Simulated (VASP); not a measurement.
Computed with PBEsol GGA, VASP's PBE PAW potentials (set 64) (plane waves; VASP 6.6.1).

VASP ran on this input.

**POSCAR**
```
ZnSe
1.0
  0.0000000000   2.5890748212   2.5890748212
  2.5890748212   0.0000000000   2.5890748212
  2.5890748212   2.5890748212   0.0000000000
Zn Se
1 1
Cartesian
  0.0000000000   0.0000000000   0.0000000000
  1.2945374106   1.2945374106   1.2945374106
```

File KPOINTS:
```
Automatic mesh
0
G
 9 9 9
0 0 0
```

**INCAR**
```
! general
SYSTEM  = ZnSe
PREC    = Accurate
ENCUT   = 500   ! plane-wave cut-off (eV)
LREAL   = .False.
LASPH   = .True.

! electronic loop
EDIFF   = 1E-6   ! SCF stop (eV)
NELM    = 100   ! most electronic steps
ALGO    = Normal   ! blocked Davidson
LMAXMIX = 4   ! l cut-off of mixed one-centre charges

! smearing
ISMEAR  = 0
SIGMA   = 0.05

! functional
GGA     = PS

! ions
IBRION  = 2   ! conjugate gradients
NSW     = 40   ! most ionic steps
ISIF    = 3   ! ions, shape and volume
EDIFFG  = -0.02
PSTRESS = 450

! output
LWAVE   = .False.
LCHARG  = .False.
```

POTCAR, in this order: Zn Se (PBE.64 set). Program: vasp_std.

What VASP printed:

**OUTCAR**
```
 ion  position               nearest neighbor table
   1  0.000  0.000  0.000-   2 2.24   2 2.24   2 2.24   2 2.24
   2  0.250  0.250  0.250-   1 2.24   1 2.24   1 2.24   1 2.24
  LATTYP: Found a face centered cubic cell.
 ALAT       =     5.1781496424
 Subroutine PRICEL returns:
 Original cell was already a primitive cell.
 Subroutine GETGRP returns: Found 24 space group operations
The static configuration has the point symmetry T_d .
The dynamic configuration has the point symmetry T_d .
 Subroutine INISYM returns: Found 24 space group operations
 Subroutine IBZKPT returns following result:
 Found     35 irreducible k-points:

 Following reciprocal coordinates:
            Coordinates               Weight
  0.000000  0.000000  0.000000      1.000000
  0.111111  0.000000  0.000000      8.000000
  0.222222  0.000000  0.000000      8.000000
  0.333333  0.000000  0.000000      8.000000
  0.444444  0.000000  0.000000      8.000000
  0.111111  0.111111  0.000000      6.000000
  0.222222  0.111111  0.000000     24.000000
  0.333333  0.111111  0.000000     24.000000
  0.444444  0.111111  0.000000     24.000000
...
```

### OSZICAR
```
       N       E                     dE             d eps       ncg     rms          rms(c)
DAV:   1     0.888962879016E+02    0.88896E+02   -0.93137E+03   918   0.172E+03
DAV:   2    -0.110238651633E+01   -0.89999E+02   -0.85796E+02   965   0.289E+02
DAV:   3    -0.635335569971E+01   -0.52510E+01   -0.52302E+01  1120   0.716E+01
DAV:   4    -0.639659297074E+01   -0.43237E-01   -0.43231E-01  1005   0.685E+00
DAV:   5    -0.639679225085E+01   -0.19928E-03   -0.19928E-03  1080   0.462E-01    0.855E+00
DAV:   6    -0.606015773808E+01    0.33663E+00   -0.98249E-01  1105   0.405E+01    0.609E+00
DAV:   7    -0.602911065046E+01    0.31047E-01   -0.32129E-01   990   0.702E+00    0.254E+00
DAV:   8    -0.602483382587E+01    0.42768E-02   -0.69239E-03  1362   0.153E+00    0.573E-01
DAV:   9    -0.602419684404E+01    0.63698E-03   -0.15472E-03  1065   0.633E-01    0.641E-02
DAV:  10    -0.602418514598E+01    0.11698E-04   -0.32933E-04  1325   0.283E-01    0.357E-02
DAV:  11    -0.602419071447E+01   -0.55685E-05   -0.22037E-05   988   0.599E-02    0.627E-03
DAV:  12    -0.602419110711E+01   -0.39264E-06   -0.24015E-06   916   0.167E-02
   1 F= 0.37249360E+01 E0= 0.37249360E+01  d E =0.372494E+01
       N       E                     dE             d eps       ncg     rms          rms(c)
DAV:   1    -0.186574452900E+02   -0.12633E+02   -0.12709E+02  1115   0.266E+02    0.357E+01
DAV:   2    -0.902142204355E+01    0.96360E+01   -0.14080E+02   910   0.369E+02    0.176E+01
DAV:   3    -0.364292214673E+01    0.53785E+01   -0.19182E+01  1075   0.122E+02    0.470E+00
DAV:   4    -0.326870535510E+01    0.37422E+00   -0.30181E+00  1191   0.393E+01    0.373E+00
DAV:   5    -0.320891596297E+01    0.59789E-01   -0.47316E-01  1105   0.159E+01    0.188E+00
DAV:   6    -0.320288593564E+01    0.60300E-02   -0.36047E-02  1380   0.598E+00    0.223E-01
DAV:   7    -0.320261312650E+01    0.27281E-03   -0.15715E-02  1055   0.234E+00    0.144E-01
DAV:   8    -0.320260287756E+01    0.10249E-04   -0.24260E-03  1050   0.570E-01    0.140E-01
DAV:   9    -0.320247408070E+01    0.12880E-03   -0.34478E-04   955   0.175E-01    0.390E-02
DAV:  10    -0.320247151666E+01    0.25640E-05   -0.33524E-05  1085   0.114E-01    0.130E-02
DAV:  11    -0.320247114640E+01    0.37027E-06   -0.11531E-06   650   0.146E-02
   2 F= 0.44179875E+01 E0= 0.44179875E+01  d E =0.693052E+00
       N       E                     dE             d eps       ncg     rms          rms(c)
DAV:   1    -0.109890823315E+02   -0.77866E+01   -0.74306E+01  1075   0.262E+02    0.161E+01
DAV:   2    -0.640435554202E+01    0.45847E+01   -0.11309E+01  1075   0.105E+02    0.795E+00
DAV:   3    -0.568713782610E+01    0.71722E+00   -0.92994E-01  1190   0.212E+01    0.414E+00
DAV:   4    -0.552371194728E+01    0.16343E+00   -0.27603E-01  1045   0.821E+00    0.787E-01
DAV:   5    -0.551368738247E+01    0.10025E-01   -0.15629E-02  1095   0.522E+00    0.442E-01
DAV:   6    -0.551210347468E+01    0.15839E-02   -0.83237E-03  1054   0.995E-01    0.127E-01
DAV:   7    -0.551185662658E+01    0.24685E-03   -0.66560E-04  1302   0.581E-01    0.434E-02
DAV:   8    -0.551187621158E+01   -0.19585E-04   -0.12190E-04  1103   0.142E-01    0.139E-02
DAV:   9    -0.551187850526E+01   -0.22937E-05   -0.10653E-05  1403   0.664E-02    0.523E-03
DAV:  10    -0.551187866249E+01   -0.15723E-06   -0.22548E-06   656   0.195E-02
   3 F= 0.36066365E+01 E0= 0.36066365E+01  d E =-.118299E+00
       N       E                     dE             d eps       ncg     rms          rms(c)
DAV:   1    -0.547834499493E+01    0.33534E-01   -0.37476E-02  1110   0.525E+00    0.406E-01
DAV:   2    -0.547553823103E+01    0.28068E-02   -0.10043E-02  1085   0.383E+00    0.164E-01
DAV:   3    -0.547519577702E+01    0.34245E-03   -0.35133E-04  1137   0.389E-01    0.816E-02
DAV:   4    -0.547509231895E+01    0.10346E-03   -0.13187E-04  1075   0.159E-01    0.269E-02
DAV:   5    -0.547508730095E+01    0.50180E-05   -0.14196E-05  1355   0.702E-02    0.867E-03
DAV:   6    -0.547508659650E+01    0.70446E-06   -0.32948E-06   775   0.205E-02
   4 F= 0.36061372E+01 E0= 0.36061372E+01  d E =-.118799E+00
```

OUTCAR:
```
------------------------ aborting loop because EDIFF is reached ----------------------------------------
  FORCE on cell =-STRESS in cart. coord.  units (eV):
  Direction    XX          YY          ZZ          XY          YZ          ZX
  --------------------------------------------------------------------------------------
  Total        9.0566648      9.0566648      9.0566648      0.0000000      0.0000000      0.0000000
  in kB      448.7830311    448.7830311    448.7830311      0.0000000      0.0000000      0.0000000
  external PRESSURE =      -1.2169689 kB  Pullay stress =     450.0000000 kB
  volume of cell :       32.33
      direct lattice vectors                 reciprocal lattice vectors
    -0.000000000  2.528545759  2.528545759    -0.197742120  0.197742120  0.197742120
     2.528545759  0.000000000  2.528545759     0.197742120 -0.197742120  0.197742120
     2.528545759  2.528545759 -0.000000000     0.197742120  0.197742120 -0.197742120
  FREE ENERGIE OF THE ION-ELECTRON SYSTEM (eV)
  ---------------------------------------------------
  free  energy   TOTEN  =        -5.4750865965 eV

  energy  without entropy=       -5.4750865965  energy(sigma->0) =       -5.47508660
  enthalpy is  TOTEN    =         3.6061372240 eV   P V=        9.0812238205

 reached required accuracy - stopping structural energy minimisation
```
(Selected blocks of OUTCAR.)

**CONTCAR**
```
ZnSe
   1.00000000000000
    -0.0000000000000000    2.5285457594984209    2.5285457594984209
     2.5285457594984209    0.0000000000000000    2.5285457594984209
     2.5285457594984209    2.5285457594984209   -0.0000000000000000
  Zn              Se
     1     1
Direct
     1.0000000000000000    1.0000000000000000    1.0000000000000000
     0.2500000000000000    0.2500000000000000    0.2500000000000000
```

Energy and stress use the plane-wave basis of the starting cell.

The compound is ZnSe in the zinc blende structure. This run relaxes it under an external pressure of 45 GPa, where zinc blende is no longer the stable phase: ZnSe turns to a rocksalt structure at a much lower pressure. Symmetry was kept, so distortions that lower it aren't found.
